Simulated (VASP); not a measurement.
Consider the following.

```
NbC
1.0
    0.00000     2.24046     2.24046
    2.24046     0.00000     2.24046
    2.24046     2.24046     0.00000
Nb C
1 1
Direct
  0.00000   0.00000   0.00000
  0.50000   0.50000   0.50000
```

The numbers are results of r2SCAN meta-GGA, VASP's PBE PAW potentials (set 64) (plane waves; VASP), not measurements. Run with 520 eV cut-off, 16×16×16 Γ-centred mesh, tetrahedra with Blöchl corrections, potentials Nb_sv C.

Question: Give the energies of bands 6 to 11 at the high-symmetry points, in eV from the Fermi level.

Answer: 
| band | Γ | X | U | L | W |
|---|---|---|---|---|---|
| 6 | -1.35 | -4.25 | -5.41 | -7.90 | -4.96 |
| 7 | -1.35 | -4.17 | -4.50 | -5.46 | -4.63 |
| 8 | -1.35 | -1.53 | -3.80 | -5.46 | -4.63 |
| 9 | -0.38 | -1.53 | -0.35 | 2.17 | 1.55 |
| 10 | -0.38 | 1.93 | 2.53 | 2.17 | 1.55 |
| 11 | -0.38 | 3.28 | 3.49 | 3.68 | 3.29 |

It has no gap at this level: it comes out as a metal or semimetal.

The compound is NbC in the rock salt structure. It was relaxed first. The electron count is odd and the run is not spin-polarised, which forces a metal.
